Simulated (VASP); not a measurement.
# Lu2PCl (P1) in VASP: single point with r2SCAN

Aim: the single point of Lu2PCl with r2SCAN.

All numbers are computed with VASP 6.6.1; they aren't measurements. Logs are shortened: lines on timing, memory, paths and dates and some standing lists are left out, and cuts for length are marked.

## Step 1: The structure

The typed cell holds 4 atoms: a = 4.017 Å, b = 4.082 Å, c = 7.538 Å, α = 72.17°, β = 105.82°, γ = 118.10°.

The cell was built by a generator and needn't be a form met in nature.

## Step 2: Single point, r2SCAN

The input, POSCAR:

```
Lu2PCl
1.0
    4.0167766500      0.0490965000     -0.0221381100
   -1.9658696600      3.5765746100      0.0914637200
   -2.0322085000      1.3351404300      7.1354761800
Lu Cl P
2 1 1
Direct
    0.2286760000      0.7726340000      0.6857120000
    0.7711830000      0.2360580000      0.3074640000
    0.9980150000      0.9986080000      0.0011980000
    0.5049370000      0.4950000000      0.4949890000
```

The input, INCAR.step1:

```
ALGO = Normal ; EDIFF = 1E-4
ENCUT = 520 ; GGA = PE
ISMEAR = -5 ; LASPH = T
LCHARG = F ; LREAL = F
LWAVE = T ; NBANDS = 39
NELM = 100 ; PREC = Accurate
SIGMA = 0.0171
```

The input, INCAR.step2:

```
ALGO = Normal ; EDIFF = 1E-6
ENCUT = 520 ; ISIF = 2
ISMEAR = -1 ; ISTART = 1
LASPH = T ; LCHARG = F
LMIXTAU = T ; LORBIT = 11
LREAL = F ; LWAVE = F
METAGGA = R2SCAN ; NBANDS = 39
NELM = 100 ; PREC = Accurate
SIGMA = 0.0171
```

The input, KPOINTS:

```
Automatic mesh
0
Gamma
  5 5 3
  0 0.5 0
```

Potentials or basis: VASP PAW PBE potentials, release 64 (Lu, Cl, P).

Started as:

```sh
$ cat potpaw_PBE.64/Lu/POTCAR potpaw_PBE.64/Cl/POTCAR potpaw_PBE.64/P/POTCAR > POTCAR
$ cp INCAR.step1 INCAR
$ mpirun -np 1 vasp_std > vasp.out
$ cp INCAR.step2 INCAR
$ mpirun -np 1 vasp_std > vasp.out
```

OUTCAR:

```text
EDIFF = 1E-6
   ENCUT = 520
   ISIF = 2
   ISMEAR = -1
   ISTART = 1
   LASPH = T
   LORBIT = 11
   LREAL = F
   METAGGA = R2SCAN
   NELM = 100
   PREC = Accurate

 ion  position               nearest neighbor table
   1  0.229  0.773  0.686-   4 2.68   4 2.72   4 2.76   3 3.22   2 3.49   2 3.56   2 3.67
   2  0.771  0.236  0.307-   4 2.66   4 2.73   4 2.74   3 3.15   3 3.23   1 3.49   1 3.56   1 3.67

   3  0.998  0.999  0.001-   2 3.15   1 3.22   2 3.23
   4  0.505  0.495  0.495-   2 2.66   1 2.68   1 2.72   2 2.73   2 2.74   1 2.76

  LATTYP: Found a triclinic cell.
 ALAT       =     7.0938655473
 B/A-ratio  =     0.5662833138
 C/A-ratio  =     1.2331109983
 COS(alpha) =     0.0045294655
 COS(beta)  =     0.3010818963
 COS(gamma) =     0.8615599429

  Lattice vectors:

 A1 = (  -6.0676836400,  -3.6747676100,  -0.0471875000)
 A2 = (  -4.0167766500,  -0.0490965000,   0.0221381100)
 A3 = (  -0.0186984900,  -4.9608115400,  -7.2048017900)

Analysis of symmetry for initial positions (statically):
=====================================================================
 Subroutine PRICEL returns:
 Original cell was already a primitive cell.

 Routine SETGRP: Setting up the symmetry group for a
 triclinic supercell.

 Subroutine GETGRP returns: Found  1 space group operations
 (whereof  1 operations were pure point group operations)
 out of a pool of  2 trial point group operations.

The static configuration has the point symmetry C_1 .

Analysis of symmetry for dynamics (positions and initial velocities):
=====================================================================
 Subroutine PRICEL returns:
 Original cell was already a primitive cell.

 Routine SETGRP: Setting up the symmetry group for a
 triclinic supercell.

 Subroutine GETGRP returns: Found  1 space group operations
 (whereof  1 operations were pure point group operations)
 out of a pool of  2 trial point group operations.

The dynamic configuration has the point symmetry C_1 .

 Subroutine INISYM returns: Found  1 space group operations
 (whereof  1 operations are pure point group operations),
 and found     1 'primitive' translations

----------------------------------------------------------------------------------------

                                     Primitive cell

  volume of cell :     102.5967

  direct lattice vectors                    reciprocal lattice vectors
     4.016776650  0.049096500 -0.022138110     0.247556278  0.134912223  0.045261059
    -1.965869660  3.576574610  0.091463720    -0.003702698  0.278923566 -0.053244769
    -2.032208500  1.335140430  7.135476180     0.000815515 -0.003156718  0.140967741

  length of vectors
     4.017137690  4.082265924  7.538401135     0.285541559  0.283984280  0.141005440

  position of ions in fractional coordinates (direct lattice)
     0.228676000  0.772634000  0.685712000
     0.771183000  0.236058000  0.307464000
     0.998015000  0.998608000  0.001198000
     0.504937000  0.495000000  0.494989000

  ion indices of the primitive-cell ions
   primitive index   ion index
                 1           1
                 2           2
                 3           3
                 4           4

----------------------------------------------------------------------------------------

 KPOINTS: Automatic mesh

Automatic generation of k-mesh.
 Grid dimensions read from file:
 generate k-points for:    5    5    3

 Generating k-lattice:

  Cartesian coordinates                     Fractional coordinates (reciprocal lattice)
     0.049511256  0.026982445  0.009052212     0.200000000 -0.000000000 -0.000000000
    -0.000740540  0.055784713 -0.010648954     0.000000000  0.200000000  0.000000000
     0.000271838 -0.001052239  0.046989247    -0.000000000 -0.000000000  0.333333333

  Length of vectors
     0.057108312  0.056796856  0.047001813

  Shift w.r.t. Gamma in fractional coordinates (k-lattice)
     0.000000000  0.500000000  0.000000000

 Subroutine IBZKPT returns following result:
 ===========================================

 Found     38 irreducible k-points:

 Following reciprocal coordinates:
            Coordinates               Weight
 -0.000000  0.100000 -0.000000      2.000000
  0.200000  0.100000 -0.000000      2.000000
  0.400000  0.100000  0.000000      2.000000
 -0.400000  0.100000  0.000000      2.000000
 -0.200000  0.100000 -0.000000      2.000000
  0.000000  0.300000 -0.000000      2.000000
[... 16 lines left out ...]
 -0.200000  0.300000  0.333333      2.000000
 -0.000000  0.500000  0.333333      2.000000
 [... further k-points ...]
   k-points           NKPTS =     38   k-points in BZ     NKDIM =     38   number of bands    NBANDS=     39
   number of dos      NEDOS =    301   number of ions     NIONS =      4
   total plane-waves  NPLWV =  50400
   dimension x,y,z NGX =    30 NGY =   30 NGZ =   56
   dimension x,y,z NGXF=    60 NGYF=   60 NGZF=  112
   ions per type =               2   1   1
   NGX,Y,Z   is equivalent  to a cutoff of  12.42, 12.22, 12.35 a.u.
   NGXF,Y,Z  is equivalent  to a cutoff of  24.83, 24.43, 24.70 a.u.
 SYSTEM =  unknown system
   PREC   = accura    normal or accurate (medium, high low for compatibility)
   ISTART =      1    job   : 0-new  1-cont  2-samecut
   ICHARG =      0    charge: 1-file 2-atom 10-const
   ISPIN  =      1    spin polarized calculation?
   LNONCOLLINEAR =      F non collinear calculations
   LSORBIT =      F    spin-orbit coupling
   LASPH  =      T    aspherical Exc in radial PAW
   ENCUT  =  520.0 eV  38.22 Ry    6.18 a.u.   7.47  7.59 14.02*2*pi/ulx,y,z
   NELM   =    100;   NELMIN=  2; NELMDL=  0     # of ELM steps
   EDIFF  = 0.1E-05   stopping-criterion for ELM
   LREAL  =      F    real-space projection
   EDIFFG = 0.1E-04   stopping-criterion for IOM
   NSW    =      0    number of steps for IOM
   IBRION =     -1    ionic relax: 0-MD 1-quasi-New 2-CG
   NFREE  =      0    steps in history (QN), initial steepest desc. (CG)
   ISIF   =      2    stress and relaxation
   ISYM   =      2    0-nonsym 1-usesym 2-fastsym
   POTIM  = 0.5000    time-step for ionic-motion
   TEBEG  =    0.0;   TEEND  =   0.0 temperature during run
   PSTRESS=    0.0 pullay stress
   NELECT =      62.0000    total number of electrons
   NUPDOWN=      -1.0000    fix difference up-down
   EMIN   =  10.00;   EMAX   =-10.00  energy-range for DOS
   EFERMI =   0.00;   METHOD = LEGACY
   ISMEAR =    -1;   SIGMA  =   0.02  broadening in eV -4-tet -1-fermi 0-gaus
   EFERMI_NEDOS =   21; number of points for ismear=-14 and -15
   IALGO  =     38    algorithm
   IMIX   =      4    mixing-type and parameters
     AMIX     =   0.40;   BMIX     =  1.00
     AMIX_MAG =   1.60;   BMIX_MAG =  1.00
  volume/ion in A,a.u.               =      25.65       173.09
  Fermi-wavevector in a.u.,A,eV,Ry     =   1.384079  2.615531 26.064350  1.915676
  Thomas-Fermi vector in A             =   2.508617
   LORBIT       =     11    0 simple, 1 ext, 2 COOP (PROOUT), +10 PAW based schemes
   METAGGA = R2SCAN    functional components
   LHFCALC =     F    Hartree Fock is set to
   AEXX    =    0.0000 exact exchange contribution
   IVDW    =     0    specifies the selected vdW correction
   LEPSILON=     F    determine dielectric tensor
   LRPA    =     F    only Hartree local field effects (RPA)
 non-spin polarized calculation
  energy-cutoff  :      520.00
  volume of cell :      102.60
 maximum number of plane-waves:      2780
 NGX is ok and might be reduce to    30
   NGX = 15   NGY = 15   NGZ = 29

 number of electron      62.0000000 magnetization

 Free energy of the ion-electron system (eV)
  ---------------------------------------------------
  ext. energy  EPLUGINS =         0.00000000
  ---------------------------------------------------
  free energy    TOTEN  =       -97.02235734 eV

  energy without entropy =      -97.02209046  energy(sigma->0) =      -97.02222390

 E-fermi :   4.6025     XC(G=0): -10.4677

 val. band max:        4.5420744575   @ k =  -0.0000   0.1000  -0.0000
 cond. band min:       4.6692146819   @ k =  -0.4000  -0.3000   0.3333
 fundamental gap:      0.1271402243
 Fermi energy:         4.6025184033

 k-point     1 :      -0.0000    0.1000   -0.0000
  band No.  band energies     occupation
      1     -54.6668      2.00000
      2     -54.6333      2.00000
      3     -24.8657      2.00000
      4     -24.6977      2.00000
      5     -24.6496      2.00000
      6     -24.6275      2.00000
[... 31 lines left out ...]
     38       7.2910      0.00000
     39       8.0493      0.00000

 k-point     2 :       0.2000    0.1000   -0.0000
  band No.  band energies     occupation
      1     -54.6656      2.00000
      2     -54.6328      2.00000
      3     -24.8485      2.00000
      4     -24.7295      2.00000
      5     -24.6716      2.00000
      6     -24.6438      2.00000
[... 31 lines left out ...]
     38       7.7183      0.00000
     39       8.2494      0.00000

 k-point     3 :       0.4000    0.1000    0.0000
  band No.  band energies     occupation
      1     -54.6644      2.00000
      2     -54.6322      2.00000
      3     -24.8199      2.00000
      4     -24.7783      2.00000
      5     -24.6899      2.00000
      6     -24.6530      2.00000
[... 832 lines left out ...]
 k-point    23 :      -0.2000    0.3000    0.3333
  band No.  band energies     occupation
      1     -54.6655      2.00000
      2     -54.6327      2.00000
      3     -24.8467      2.00000
      4     -24.7313      2.00000
      5     -24.6727      2.00000
      6     -24.6470      2.00000
[... 31 lines left out ...]
     38       7.6712      0.00000
     39       8.3131      0.00000

 k-point    24 :      -0.0000    0.5000    0.3333
  band No.  band energies     occupation
      1     -54.6648      2.00000
      2     -54.6323      2.00000
      3     -24.8296      2.00000
      4     -24.7802      2.00000
      5     -24.6720      2.00000
      6     -24.6564      2.00000
[... 31 lines left out ...]
     38       7.5989      0.00000
     39       7.9777      0.00000

 [... further k-points ...]

------------------------ aborting loop because EDIFF is reached ----------------------------------------

  FORCE on cell =-STRESS in cart. coord.  units (eV):
  Direction    XX          YY          ZZ          XY          YZ          ZX
  --------------------------------------------------------------------------------------
  -------------------------------------------------------------------------------------
  Total       -4.1565238     -5.1286500     -5.2671667     -0.3485912     -0.4775832      0.0278683
  in kB      -64.9094082    -80.0903971    -82.2535109     -5.4436955     -7.4580698      0.4351990
  external PRESSURE =     -75.7511054 kB  Pullay stress =       0.0000000 kB

 VOLUME and BASIS-vectors are now :
 -----------------------------------------------------------------------------
  energy-cutoff  :      520.00
  volume of cell :      102.60
      direct lattice vectors                 reciprocal lattice vectors
     4.016776650  0.049096500 -0.022138110     0.247556278  0.134912223  0.045261059
    -1.965869660  3.576574610  0.091463720    -0.003702698  0.278923566 -0.053244769
    -2.032208500  1.335140430  7.135476180     0.000815515 -0.003156718  0.140967741

 POSITION                                       TOTAL-FORCE (eV/Angst)
 -----------------------------------------------------------------------------------
     -1.99387      3.69013      4.95849         0.192235     -0.331838     -0.527674
      2.00878      1.29265      2.19842         0.251751     -0.038609      0.439599
      2.04324      3.62219      0.07779         0.003132      0.007352     -0.029327
      0.04919      2.45607      3.56608        -0.447118      0.363095      0.117402
 -----------------------------------------------------------------------------------
    total drift:                               -0.001622     -0.020857     -0.002026

  FREE ENERGIE OF THE ION-ELECTRON SYSTEM (eV)
  ---------------------------------------------------
  free  energy   TOTEN  =       -97.0223573391 eV

  energy  without entropy=      -97.0220904618  energy(sigma->0) =      -97.02222390

 total charge

# of ion       s       p       d       f       tot
--------------------------------------------------
    1        2.182   6.028   0.863  13.992  23.065
    2        2.183   6.031   0.869  13.994  23.076
    3        1.605   3.527   0.000   0.000   5.132
    4        1.001   1.571   0.000   0.000   2.572
--------------------------------------------------
tot          6.970  17.157   1.732  27.985  53.845
```

Wall time 8.2 min (1 thread of Intel Xeon Platinum 8488C (Sapphire Rapids), shared host); peak memory 0.32 GiB.

Results:

```
Free energy                                           : -97.0224 eV
Pressure                                              : -7.6 GPa
Largest force                                         : 0.652 eV/Å
Band gap on the k mesh                                : none (metal or under the smearing width)
Valence electrons inside the program's atomic spheres : Lu 23.07, 23.08; Cl 5.13; P 2.57
```

Forces in eV/Å, atoms in the order of the input:
```
Lu   0.192 -0.332 -0.528
Lu   0.252 -0.039  0.440
Cl   0.003  0.007 -0.029
P   -0.447  0.363  0.117
```

Levels at points of the mesh, in eV from the Fermi level:
| k point | band 28 | band 29 | band 30 | band 31 | band 32 | band 33 | band 34 | band 35 |
| --- | --- | --- | --- | --- | --- | --- | --- | --- |
| (0.00, 0.50, 0.00) | -5.69 | -3.82 | -3.37 | -1.25 | 1.15 | 1.94 | 2.12 | 2.41 |

Caveat: the PAW data sets were made with another functional, which shifts forces and pressure a little; tetrahedron occupations give inexact forces and stress in metals.
